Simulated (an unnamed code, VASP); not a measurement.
**TiSeS (1T-TiSSe bilayer, AB) in two plane-wave programs**

One calculation is typed for both programs; each brings its own data sets. How far apart do they land? Of the first pair: The structure shown is the start of the unnamed-code relaxation below; VASP solves that cell, so the two are compared at the walk's first step.

Program: the unnamed code. Level of theory: plane waves, with VASP 6.6.1 beside it; PBE with D4. Results are calculated unless marked as measured.

**1. Starting point**

The cell holds 6 atoms: 2 Se, 2 Ti and 2 S. Its edges and angles: a = 3.475 Å, b = 3.475 Å, c = 50.160 Å, α = 90.0°, β = 90.0°, γ = 120.0°. Vacuum lies along c.

Structure file:

```cif
data_structure
_symmetry_space_group_name_H-M 'P 1'
_symmetry_Int_Tables_number 1
_cell_length_a 3.4750
_cell_length_b 3.4750
_cell_length_c 50.1596
_cell_angle_alpha 90.000
_cell_angle_beta 90.000
_cell_angle_gamma 120.000
_cell_volume 524.56
loop_
_atom_site_label
_atom_site_type_symbol
_atom_site_fract_x
_atom_site_fract_y
_atom_site_fract_z
_atom_site_occupancy
Se1 Se 0.66667 0.33333 0.40471 1
Se2 Se 0.00000 0.00000 0.53040 1
Ti3 Ti 0.00000 0.00000 0.43953 1
Ti4 Ti 0.33333 0.66667 0.56522 1
S5 S 0.33333 0.66667 0.46960 1
S6 S 0.66667 0.33333 0.59529 1
```

**2. The unnamed code: relaxation, PBE with D4**

The unnamed code runs on its default PAW (the set named soft_2) files.

The two programs are compared at the cell with which this relaxation starts, whose forces are those of its first step.

Input file input.yaml:

```yaml
crystal:
  lattice:
    - [3.475, 0.0, 0.0]
    - [-1.7375, 3.0094382782, 0.0]
    - [0.0, 0.0, 50.1596228982]
  atoms:
    - { symbol: Se, position: [0.6666666667, 0.3333333333, 0.4047079868] }
    - { symbol: Ti, position: [0.0, 0.0, 0.4395275677] }
    - { symbol: S, position: [0.3333333333, 0.6666666667, 0.4695970601] }
    - { symbol: Se, position: [0.0, 0.0, 0.5304029399] }
    - { symbol: Ti, position: [0.3333333333, 0.6666666667, 0.5652225208] }
    - { symbol: S, position: [0.6666666667, 0.3333333333, 0.5952920132] }
  periodic: [true, true, false]
kpoints:
  mp_grid: { grid: [12, 12, 1] }
hamiltonian:
  xc: pbe
  dispersion: d4
scf:
  occupations: { method: fermi_dirac, width: 0.05 }
  convergence: { dr2_threshold: 1.0e-09 }
relax:
  f_tol: 0.004
  max_steps: 90
  cell: {}
output:
  write_potential: true
  write_density: true
  volumetric_format: npy
```

On the command line:

```bash
$ dft run input.yaml --threads 4 --pin off --max-ram 6144MiB --backend cpu --events-out ev --progress --plain --runs-dir out
```

Numbers of over 12 decimals in the logs are rounded to 6 here.

Output:

```text
Warning: relax.cell: scf.convergence.dr2_threshold = 1e-9 eV is looser than the 1.56830416392e-10 eV advised for a relaxation that steers and ends on the stress (1e-10 eV for each atom of the cell: 6, times the square of relax.cell.stress_2d_tol = 0.05 N/m over 19.6 Å (the atoms' height at the walk's start and 5 Å past either face), 2.556e-2 GPa, over a crystal's default 0.05). What an SCF threshold leaves in a stress goes as its square root, and in the free energy as the threshold itself, and one threshold admits the most on a small cell: [figures from the program's tests cut] Set scf.convergence.dr2_threshold to 1.56830416392e-10 eV or tighter. [rest of the remark cut]
Engine: dft, x86_64-unknown-linux-gnu
Pseudopotentials: kind: paw
Pseudopotential: Se, paw, valence charge 16, recommended cutoff 420 eV (normal), Se.paw
Pseudopotential: Ti, paw, valence charge 12, recommended cutoff 420 eV (normal), Ti.paw
Pseudopotential: S, paw, valence charge 6, recommended cutoff 420 eV (normal), S.paw
Functional definition: PBE
  parameter kappa = 0.804
  parameter beta = 0.066725
  exchange = pbe_x(kappa = kappa, mu = beta*pi^2/3)
  correlation = pbe_c(beta = beta)
Crystal: 6 atoms, lattice volume = 524.559 Å³
Basis set: ecut = 420 eV, 10205 PW (Γ), exchange–correlation on 48×48×720 points (8 copies of the dense FFT grid, shifted against one another)
Bands: 41, of which v1, the nominal top of the filled ones, is band 34 counted from 1 (33 counted from 0)
Symmetry: 6 space group operations
Space group: P3m1 (ITA 156), of the structure as read, at distance tolerance 8.1e-5 Å
k-points: 19 of 144 (time reversal used)
Non-local potential: Se, projectors of the file, l = 0: 2, l = 1: 2, l = 2: 3, l = 3: 1
Non-local potential: Ti, projectors of the file, l = 0: 3, l = 1: 2, l = 2: 3, l = 3: 1
Non-local potential: S, projectors of the file, l = 0: 2, l = 1: 2, l = 2: 2
PAW form: soft (Blöchl's): semilocal exchange-correlation on the pseudo side does not see the compensation charge
PAW one-centre angular grid: Se, 590 points (default); XC on 64 Gauss nodes
PAW one-centre angular grid: Ti, 590 points (default); XC on 64 Gauss nodes
PAW one-centre angular grid: S, 110 points (default); XC on 64 Gauss nodes
Initial density: superposition of atomic densities (neutral atoms: chi_scale 0, normalization atom), corrected by the library's trained network
Initial wavefunctions: pseudopotential atomic-orbital guess
Functional: x = pbe(κ = 0.804, μ = 0.219515), c = pbe(β = 0.066725)
SCF iter   1: F=—  HF=-17750.090032 eV  |F-HF|=—  |Δ(HF+E_count)|=         —  Δρ=3.34e-3  dr2=1.86e0  ethr=1.77e-3  ⟨swp⟩=11.6  Hψ=3934  notcnv=0
preconditioner: auto → LDOS  [insulator: Δε(μ)=0.146 eV  Ē_g=6.306 eV  σ=0.050 eV  W_gap=0.54  n_scr=30 (ndim 8)  ℏωp=9.2 eV  f_vac=0.736  D(μ)=1.70/eV (n_scr^D=12)  ε∞_Penn≈3.1  β→1.0]
SCF iter   2: F=—  HF=-17750.085659 eV  |F-HF|=—  |Δ(HF+E_count)|=   4.37e-3  Δρ=4.19e-3  dr2=9.61e-1  ethr=1.77e-3  ⟨swp⟩=2.2  Hψ=1080  notcnv=0
SCF iter   3: F=—  HF=-17750.044588 eV  |F-HF|=—  |Δ(HF+E_count)|=   4.11e-2  Δρ=1.35e-3  dr2=1.04e-1  ethr=1.41e-3  ⟨swp⟩=3.4  Hψ=1009  notcnv=0  defer=1
SCF iter   4: F=—  HF=-17750.039345 eV  |F-HF|=—  |Δ(HF+E_count)|=   5.24e-3  Δρ=4.38e-4  dr2=1.35e-2  ethr=1.53e-4  ⟨swp⟩=3.0  Hψ=1343  notcnv=0
SCF iter   5: F=—  HF=-17750.038733 eV  |F-HF|=—  |Δ(HF+E_count)|=   6.12e-4  Δρ=1.59e-4  dr2=5.32e-4  ethr=1.99e-5  ⟨swp⟩=1.9  Hψ=1023  notcnv=0
SCF iter   6: F=—  HF=-17750.038721 eV  |F-HF|=—  |Δ(HF+E_count)|=   1.19e-5  Δρ=3.72e-5  dr2=1.81e-5  ethr=7.83e-7  ⟨swp⟩=2.7  Hψ=1118  notcnv=0
SCF iter   7: F=—  HF=-17750.038727 eV  |F-HF|=—  |Δ(HF+E_count)|=   5.63e-6  Δρ=2.36e-5  dr2=1.17e-5  ethr=2.67e-8  ⟨swp⟩=3.1  Hψ=1441  notcnv=0
SCF iter   8: F=—  HF=-17750.038730 eV  |F-HF|=—  |Δ(HF+E_count)|=   3.27e-6  Δρ=5.61e-6  dr2=8.05e-7  ethr=1.72e-8  ⟨swp⟩=2.2  Hψ=971  notcnv=0
SCF iter   9: F=—  HF=-17750.038762 eV  |F-HF|=—  |Δ(HF+E_count)|=   3.18e-5  Δρ=2.11e-6  dr2=8.01e-8  ethr=1.18e-9  ⟨swp⟩=2.6  Hψ=1287  notcnv=0
SCF iter  10: F=—  HF=-17750.038762 eV  |F-HF|=—  |Δ(HF+E_count)|=   5.09e-8  Δρ=6.48e-7  dr2=6.98e-9  ethr=1.18e-10  ⟨swp⟩=2.7  Hψ=1238  notcnv=0
SCF iter  11: F=-17750.038762 eV  HF=-17750.038762 eV  |F-HF|=5.05e-9  |Δ(HF+E_count)|=   7.40e-9  Δρ=2.46e-7  dr2=7.69e-10  ethr=1.47e-12  ⟨swp⟩=11.4  Hψ=5559  notcnv=0
SCF 1 converged in 11 iterations: F = -17750.038762 eV  dr2 = 7.69e-10
[...]
SCF 4 converged in 10 iterations: F = -17750.551010 eV  dr2 = 6.89e-11
relax step   4: F+E_penalty+E_count = -17750.55100985 eV  Δ(F+E_penalty+E_count) = -3.161e-3 eV  max|allowed force component| = 7.164e-2 eV/Å  Δτ_max = 0.0344 Å  P = -0.100 N/m  Ω = 513.367 Å³  energy of the carried Pulay correction = +1.563e-4 eV  fix = [c, alpha, beta]  reactions: c -0.000 N/m  (10 SCF iters, accepted)
[...]
relax step   5: F+E_penalty+E_count = -17750.55152138 eV  Δ(F+E_penalty+E_count) = -5.115e-4 eV  max|allowed force component| = 3.267e-3 eV/Å  Δτ_max = 0.0149 Å  P = +0.004 N/m  Ω = 513.537 Å³  energy of the carried Pulay correction = +1.539e-4 eV  fix = [c, alpha, beta]  reactions: c +0.000 N/m  (9 SCF iters, accepted)
[...]
relax step   6: F+E_penalty+E_count = -17750.55133775 eV  Δ(F+E_penalty+E_count) = +1.836e-4 eV  max|allowed force component| = 3.229e-3 eV/Å  Δτ_max = 0.0000 Å  P = +0.008 N/m  Ω = 513.537 Å³  fix = [c, alpha, beta]  reactions: c +0.000 N/m  stress off target by 7.91e-3 N/m on what of the cell is left free  SCF on the basis re-selected at this cell (its energy is not comparable with the rows above)  (5 SCF iters)
basis re-selected at this cell: Δ(F+E_penalty+E_count) = +1.836e-4 eV, ΔP = +0.004 N/m vs the last step (what re-selecting the basis moved, of the pressure what is left beyond the Pulay correction that the steps carried, after the strain that the cell walked since its last selection, with what the two solves' SCF thresholds leave and, on support functions, any second-order correction that the steps lacked; it is no m [...]
SCF converged after 5 iterations
Free energy (F): -17750.551338 eV
Harris-Foulkes:  -17750.551338 eV  (|F-HF|=8.22e-10)
Internal energy: -17750.539710 eV  (E = F + TS)
E sigma→0 (E₀):  -17750.545524 eV
Entropy (-TS):   -0.011628 eV (-1.938 meV/atom)
Fermi energy:    -5.471875 eV
--- Per-component energies (eV) ---
  E_band       = -2119.019994
  E_kinetic    = 995.888520
  E_local      = -366033.220065  (includes V_loc(G=0)·N_el)
  E_nonlocal   = -1122.108061
  E_hartree    = 182284.032653
  E_xc         = -599.694045
  E_vxc        = -617.844647  (∫ρ·V_xc dr)
  E_paw        = -7116.013431  (= ΣΔE_a)
  E_vpaw       = 90.196269  (= ΣTr[D̂ρ^β])
  E_aug_tail   = -0.000947  (compensation charges beyond the density's cutoff)
  E_ewald      = 173842.238794
  E_disp       = -1.663128  (pairwise vdW)
  E_smearing   = -0.011628  (= −TS)
  E_closure    = 0.000000  (closes the sum)
  Σ components = -17750.551338   (vs F -17750.551338, Δ=0.00e0)
--- Forces (eV/Å), atoms counted from 1 ---
  atom   1  Se     0.00000000    -0.00000000     0.00322962
  atom   2  Ti     0.00000000     0.00000000    -0.00317445
  atom   3  S      0.00000000     0.00000000     0.00190888
  atom   4  Se     0.00000000    -0.00000000     0.00252532
  atom   5  Ti    -0.00000000     0.00000000    -0.00229197
  atom   6  S      0.00000000     0.00000000    -0.00219664
  max |Σ_I F_I| component: 7.50e-7 eV/Å
--- 2D stress c σ (N/m, compression-positive) ---
        0.007906      -0.000000      -0.000000
        0.000000       0.007906       0.000000
       -0.000000       0.000000       0.000000
  P = ½ c Tr σ = 0.0079 N/m
--- Band table (eV; the first three rows and the last of 19) ---
  k-point 0: bands = [... 30 lower, -5.0677, -5.0677, -5.0147, -5.0147, -4.9839, -4.9839, -4.9650, -4.9650, ... 3 higher]
  k-point 1: bands = [... 30 lower, -5.8992, -5.8302, -5.5737, -5.5230, -4.8188, -4.7894, -4.5133, -4.4716, ... 3 higher]
  k-point 2: bands = [... 30 lower, -6.7286, -6.2357, -6.0455, -5.9874, -4.9358, -4.8749, -4.1395, -4.0892, ... 3 higher]
  k-point 18: bands = [... 30 lower, -7.9334, -7.7929, -7.7927, -7.6895, -4.2768, -4.2750, -4.0277, -3.9959, ... 3 higher]
  the weakly bound empty levels are not read free of the cell's end (no_gap_told)
--- Relaxed structure (5 steps of the walk, 5 accepted, 1 SCFs on fresh bases) ---
  F+E_penalty+E_count = -17750.55133775 eV   max|allowed force component| = 3.229e-3 eV/Å   (the final SCF, on the basis selected at the relaxed cell)
  cell:  # Å, volume = 513.5371 Å³
    - [3.438298, 0.0, 0]
    - [-1.719149, 2.977653, 0]
    - [0, 0, 50.1596228982]
  atoms:
    - { symbol: Se, position: [0.666667, 0.333333, 0.409543] }
    - { symbol: Ti, position: [0, 0, 0.442052] }
    - { symbol: S, position: [0.333333, 0.666667, 0.468880] }
    - { symbol: Se, position: [0, 0, 0.530839] }
    - { symbol: Ti, position: [0.333333, 0.666667, 0.563281] }
    - { symbol: S, position: [0.666667, 0.333333, 0.590154] }
```

Run time: 41 s. Hardware: 4 threads of Intel Xeon Platinum 8488C (Sapphire Rapids), shared host; peak memory 1.2 GiB.

The column dr2 measures how far the density is from self-consistency, as an energy; F and HF (Harris–Foulkes) agree once it is small.

**3. VASP: single point, PBE with D4, start cell, pair 1**

The same cell, functional, mesh and smearing now go to VASP, with its own data sets.

Lines of VASP's logs that name or quote its potential files are left out.

Input file INCAR:

```
SYSTEM = TiSeS
PREC = Accurate
ENCUT = 400
EDIFF = 1E-06
NELM = 120
ISMEAR = -1
SIGMA = 0.05
LREAL = .FALSE.
ALGO = Normal
GGA = PE
IVDW = 13
NBANDS = 30
LASPH = .TRUE.
LORBIT = 11
LWAVE = .FALSE.
LCHARG = .FALSE.
ISIF = 2
LDIPOL = .TRUE.
IDIPOL = 3
DIPOL = 0.5 0.5 0.501
LVHAR = .TRUE.
GGA_COMPAT = .FALSE.
NELMDL = -8
KPAR = 2
```

Input file POSCAR:

```
TiSeS
1.0
    3.4750000000      0.0000000000      0.0000000000
   -1.7375000000      3.0094380000      0.0000000000
    0.0000000000      0.0000000000     50.1596230000
Se Ti S
2 2 2
Direct
    0.6666666667      0.3333333333      0.4047079859
    0.0000000000      0.0000000000      0.5304029299
    0.0000000000      0.0000000000      0.4395275658
    0.3333333333      0.6666666667      0.5652225097
    0.3333333333      0.6666666667      0.4695970502
    0.6666666667      0.3333333333      0.5952920141
```

Input file KPOINTS:

```
Automatic mesh
0
Gamma
12 12 1
0 0 0
```

PAW data sets: Se, Ti_sv and S (PBE family, release 64).

On the command line:

```bash
$ mpirun -np 2 vasp_std
```

Output:

```text
[banner, memory and clock lines left out]
running    2 mpi-ranks, on    1 nodes
 distrk:  each k-point on    1 cores,    2 groups
 distr:  one band on    1 cores,    1 groups

 POSCAR found type information on POSCAR SeTiS
 POSCAR found :  3 types and       6 ions
 LDA part: xc-table for (Slater+PW92), standard interpolation
|                                                                             |
|           W    W    AA    RRRRR   N    N  II  N    N   GGGG   !!!           |
|           W    W   A  A   R    R  NN   N  II  NN   N  G    G  !!!           |
|           W    W  A    A  R    R  N N  N  II  N N  N  G       !!!           |
|           W WW W  AAAAAA  RRRRR   N  N N  II  N  N N  G  GGG   !            |
|           WW  WW  A    A  R   R   N   NN  II  N   NN  G    G                |
|           W    W  A    A  R    R  N    N  II  N    N   GGGG   !!!           |
|                                                                             |
|     One of the lattice vectors is very long (>50 A), but AMIN is rather     |
|     large. This can spoil convergence since charge sloshing might occur     |
|     along the long lattice vector. If problems with convergence are         |
|     observed, try to decrease AMIN to a smaller value (e.g. 0.01).          |
|     Note: This warning only applies if the self-consistency cycle is        |
|     used.                                                                   |
|                                                                             |

 POSCAR, INCAR and KPOINTS ok, starting setup
 FFT: planning ... GRIDC
 FFT: planning ... GRID_SOFT
 FFT: planning ... GRID
 WAVECAR not read
 entering main loop
       N       E                     dE             d eps       ncg     rms          rms(c)
DAV:   1     0.393295204974E+03    0.39330E+03   -0.18659E+04  1452   0.102E+03
DAV:   2     0.176766579625E+02   -0.37562E+03   -0.36656E+03  1558   0.296E+02
DAV:   3    -0.394765852606E+02   -0.57153E+02   -0.56538E+02  1696   0.108E+02
DAV:   4    -0.448247544765E+02   -0.53482E+01   -0.53372E+01  1700   0.313E+01
DAV:   5    -0.453284504078E+02   -0.50370E+00   -0.50364E+00  1554   0.649E+00
DAV:   6    -0.453347736820E+02   -0.63233E-02   -0.63231E-02  1650   0.117E+00
DAV:   7    -0.453349302996E+02   -0.15662E-03   -0.15662E-03  1664   0.173E-01
DAV:   8    -0.453349346151E+02   -0.43154E-05   -0.43152E-05  1610   0.278E-02    0.179E+01
DAV:   9    -0.424531566095E+02    0.28818E+01   -0.77403E+01  1534   0.548E+01    0.210E+01
DAV:  10    -0.395181099207E+02    0.29350E+01   -0.75118E+01  1686   0.507E+01    0.778E+00
DAV:  11    -0.434109917937E+02   -0.38929E+01   -0.41093E+01  1704   0.239E+01    0.160E+01
DAV:  12    -0.388454591135E+02    0.45655E+01   -0.62542E+01  1658   0.231E+01    0.571E+00
DAV:  13    -0.390863411310E+02   -0.24088E+00   -0.43408E+00  1420   0.795E+00    0.451E+00
DAV:  14    -0.383602113710E+02    0.72613E+00   -0.71780E-01  1694   0.446E+00    0.346E+00
[...]
DAV:  24    -0.377471471673E+02    0.35238E-04   -0.34408E-04  1494   0.118E-01    0.487E-02
DAV:  25    -0.377471797602E+02   -0.32593E-04   -0.10342E-04  1562   0.492E-02    0.332E-02
DAV:  26    -0.377472799420E+02   -0.10018E-03   -0.15343E-04  1716   0.576E-02    0.316E-02
DAV:  27    -0.377473112154E+02   -0.31273E-04   -0.32909E-05  1480   0.347E-02    0.190E-02
DAV:  28    -0.377473460922E+02   -0.34877E-04   -0.25109E-05  1428   0.239E-02    0.129E-02
DAV:  29    -0.377473824804E+02   -0.36388E-04   -0.82878E-06  1334   0.184E-02    0.660E-03
DAV:  30    -0.377474447767E+02   -0.62296E-04   -0.55313E-05  1504   0.345E-02    0.148E-02
DAV:  31    -0.377474446819E+02    0.94744E-07   -0.45757E-06  1096   0.112E-02
   1 F= -.39315457E+02 E0= -.39307771E+02  d E =-.153720E-01
```

[end of part 1 of 2]

[Lines on the potential files, build, host, timing and source positions are cut from VASP's logs without a mark.]

[Logs are printed without paths, hosts, clocks, repeated set-up lines and the standing remarks that a program may print on its own settings, such as how far it seeks lower states.]

[Hosts, paths, dates, database ids (printed as entryN), source tags and the programs' standing remarks are cut or masked in the printed files.]

[VASP runs that did not converge can be left out without a line of their own.]
